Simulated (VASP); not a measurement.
A convergence study with VASP on MgSe (space group P6_3mc): one setting is varied, all else stays as given below, so the limit is that of these other settings.

```
MgSe
1.0
    4.22147     0.00000     0.00000
   -2.11074     3.65590     0.00000
    0.00000     0.00000     6.81672
Mg Se
2 2
Cartesian
  2.11074   1.21863   3.39684
  0.00000   2.43727   6.80520
  2.11074   1.21863   5.97615
  0.00000   2.43727   2.56779
```

These are PBE GGA, VASP's PBE PAW potentials (set 64) (plane waves; VASP) values and carry that method's errors. The tightest run used: 550 eV cut-off, 15×15×9 Γ-centred mesh, Gaussian smearing of 0.050 eV, potentials Mg Se.

The reference is 15×15×9 mesh, which took about 2 core-minutes. The timings are rough (shared machines, no repeats); factors under 2 mean little.

Task: Of the settings 1×1×1 mesh; 2×2×1 mesh; 3×3×2 mesh; 4×4×2 mesh; 5×5×3 mesh; 6×6×3 mesh; 7×7×4 mesh; 8×8×5 mesh; 9×9×5 mesh; 10×10×6 mesh; 11×11×6 mesh; 12×12×7 mesh; 13×13×7 mesh; 14×14×8 mesh; 15×15×9 mesh, which is the lowest that keeps the difference from the reference in E (eV/atom) within 0.001 from there on, and what does it cost?

Result: 6×6×3 mesh; its cost over the reference is about 1/6.
```tsv
setting	difference in E (eV/atom)	cost over the reference
1×1×1 mesh	2.1290	about 1/20
2×2×1 mesh	0.1716	about 1/20
3×3×2 mesh	0.0294	about 1/10
4×4×2 mesh	0.0055	about 1/9
5×5×3 mesh	0.0013	about 1/8
6×6×3 mesh	0.0004	about 1/6
7×7×4 mesh	0.0001	about 1/4
8×8×5 mesh	0.0000	about 1/4
9×9×5 mesh	0.0000	about 1/3
10×10×6 mesh	0.0000	about 1/2
11×11×6 mesh	0.0000	within a factor of 2
12×12×7 mesh	0.0000	within a factor of 2
13×13×7 mesh	0.0000	within a factor of 2
14×14×8 mesh	0.0000	within a factor of 2
15×15×9 mesh	0.0000	reference
```

Left out are rungs that failed or repeat a setting and relaxations that didn't move; long series are thinned to 24 rows.

The structure comes from a computed database's MgSe entry (P6_3mc); how it stands against other phases isn't given here. The cell was not relaxed at this level, forces remain on its atoms.
